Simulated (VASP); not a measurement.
Method: LDA (Ceperley-Alder, Perdew-Zunger), VASP's LDA PAW potentials (set 64) (plane waves; VASP 6.6.1). Each cell was relaxed at this level.

**Question.** Which of these has an unstable (imaginary) mode at Γ?
A) BN, P6_3/mmc (194), layered, with N directly above N and B above the ring centres
B) SnO2, P4_2/mnm (136)
C) MgF2, P4_2/mnm (136)
D) BaF2, Fm-3m (225)

**Answer.** A, BN, P6_3/mmc (194). Its optical Γ-point modes are 42i (×2), 98, 779, 815, 1380 (×4) cm⁻¹. This is a hypothetical stacking, not ordinary h-BN, which has the same space group but B directly above N.
